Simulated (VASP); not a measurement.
Calculation: LDA (Ceperley-Alder, Perdew-Zunger), VASP's LDA PAW potentials (set 64) (plane waves; VASP).

Input for VASP

**POSCAR**
```
CdSe
1
    1.9556108164    -3.3872146174    -0.0000000000
    1.9556108164     3.3872146174     0.0000000000
    0.0000000000     0.0000000000     6.6674359358
Cd Se
2 2
Direct
  0.6666670000   0.3333330000   0.5066556316
  0.3333330000   0.6666670000   0.0066556316
  0.6666670000   0.3333330000   0.8693443684
  0.3333330000   0.6666670000   0.3693443684
```

**KPOINTS**
```
Automatic mesh
0
Gamma
7 7 4
0 0 0
```

INCAR:
```
# general
SYSTEM  = CdSe
PREC    = Accurate
ENCUT   = 500   # plane-wave cut-off (eV)
LREAL   = .FALSE.   # projection in real space or not
LASPH   = .TRUE.   # aspherical one-centre terms

# electronic loop
EDIFF   = 1E-6
NELM    = 100   # most electronic steps
ALGO    = Normal
LMAXMIX = 4

# smearing
ISMEAR  = 0   # Gaussian
SIGMA   = 0.05   # width (eV)

# ions
IBRION  = 2
NSW     = 40   # most ionic steps
ISIF    = 3   # ions, shape and volume
EDIFFG  = -0.02
PSTRESS = 200

# output
LWAVE   = .FALSE.
LCHARG  = .FALSE.
```

POTCAR, in this order: Cd Se (LDA.64 set). Program: vasp_std.

The run wrote:

### OUTCAR
```
 ion  position               nearest neighbor table
   1  0.667  0.333  0.507-   3 2.42   4 2.44   4 2.44   4 2.44
   2  0.333  0.667  0.007-   4 2.42   3 2.44   3 2.44   3 2.44
   3  0.667  0.333  0.869-   1 2.42   2 2.44   2 2.44   2 2.44
   4  0.333  0.667  0.369-   2 2.42   1 2.44   1 2.44   1 2.44
  LATTYP: Found a hexagonal cell.
 ALAT       =     3.9112193149
 C/A-ratio  =     1.7046949810
 Subroutine PRICEL returns:
 Original cell was already a primitive cell.
 Subroutine GETGRP returns: Found 12 space group operations
The static configuration has the point symmetry C_3v.
 The point group associated with its full space group is C_6v.
The dynamic configuration has the point symmetry C_3v.
 Subroutine INISYM returns: Found 12 space group operations
 Subroutine IBZKPT returns following result:
 Found     24 irreducible k-points:

 Following reciprocal coordinates:
            Coordinates               Weight
  0.000000  0.000000  0.000000      1.000000
  0.142857 -0.000000  0.000000      6.000000
  0.285714  0.000000  0.000000      6.000000
  0.428571  0.000000  0.000000      6.000000
  0.142857  0.142857  0.000000      6.000000
  0.285714  0.142857  0.000000     12.000000
  0.428571  0.142857  0.000000      6.000000
  0.285714  0.285714  0.000000      6.000000
  0.000000  0.000000  0.250000      2.000000
  0.142857 -0.000000  0.250000     12.000000
  0.285714  0.000000  0.250000     12.000000
  0.428571  0.000000  0.250000     12.000000
  0.142857  0.142857  0.250000     12.000000
  0.285714  0.142857  0.250000     24.000000
  0.428571  0.142857  0.250000     12.000000
  0.285714  0.285714  0.250000     12.000000
  0.000000  0.000000  0.500000      1.000000
  0.142857 -0.000000  0.500000      6.000000
  0.285714  0.000000  0.500000      6.000000
  0.428571  0.000000  0.500000      6.000000
...
```

### OSZICAR
```
       N       E                     dE             d eps       ncg     rms          rms(c)
DAV:   1     0.255078634913E+03    0.25508E+03   -0.17598E+04  1056   0.148E+03
DAV:   2    -0.710403342297E+00   -0.25579E+03   -0.25030E+03  1170   0.369E+02
DAV:   3    -0.131422274178E+02   -0.12432E+02   -0.12386E+02  1266   0.831E+01
DAV:   4    -0.132430902303E+02   -0.10086E+00   -0.10083E+00  1140   0.698E+00
DAV:   5    -0.132438371888E+02   -0.74696E-03   -0.74689E-03  1296   0.555E-01    0.161E+01
DAV:   6    -0.125062428978E+02    0.73759E+00   -0.16080E+00  1386   0.162E+01    0.113E+01
DAV:   7    -0.124596909683E+02    0.46552E-01   -0.10119E+00  1146   0.632E+00    0.183E+00
DAV:   8    -0.124337028722E+02    0.25988E-01   -0.18095E-01  1134   0.508E+00    0.581E-01
DAV:   9    -0.124333890554E+02    0.31382E-03   -0.18488E-02  1206   0.151E+00    0.186E-01
DAV:  10    -0.124333374261E+02    0.51629E-04   -0.66189E-04  1190   0.337E-01    0.496E-02
DAV:  11    -0.124333395895E+02   -0.21634E-05   -0.59857E-05  1188   0.607E-02    0.145E-02
DAV:  12    -0.124333398048E+02   -0.21529E-06   -0.29652E-06  1156   0.140E-02
   1 F= -.14069484E+01 E0= -.14069484E+01  d E =-.140695E+01
```

File OUTCAR:
```
------------------------ aborting loop because EDIFF is reached ----------------------------------------
  FORCE on cell =-STRESS in cart. coord.  units (eV):
  Direction    XX          YY          ZZ          XY          YZ          ZX
  --------------------------------------------------------------------------------------
  Total       10.9950920     10.9950746     11.0754667      0.0000000      0.0000000      0.0000000
  in kB      199.4322811    199.4319659    200.8901412      0.0000000      0.0000000      0.0000000
  external PRESSURE =      -0.0818706 kB  Pullay stress =     200.0000000 kB
  volume of cell :       88.33
      direct lattice vectors                 reciprocal lattice vectors
     1.955610816 -3.387214617  0.000000000     0.255674593 -0.147613912  0.000000000
     1.955610816  3.387214617  0.000000000     0.255674593  0.147613912  0.000000000
     0.000000000  0.000000000  6.667435936     0.000000000  0.000000000  0.149982693
  FREE ENERGIE OF THE ION-ELECTRON SYSTEM (eV)
  ---------------------------------------------------
  free  energy   TOTEN  =       -12.4333398048 eV

  energy  without entropy=      -12.4333398048  energy(sigma->0) =      -12.43333980
  enthalpy is  TOTEN    =        -1.4069483670 eV   P V=       11.0263914379

 reached required accuracy - stopping structural energy minimisation
```
(Selected blocks of OUTCAR.)

The compound is CdSe in the wurtzite structure. It was relaxed first under an external pressure of 20 GPa. Wurtzite is hypothetical at this pressure: real CdSe turns to the rock-salt structure at a far lower one, and the relaxation merely stays in the structure it started from.
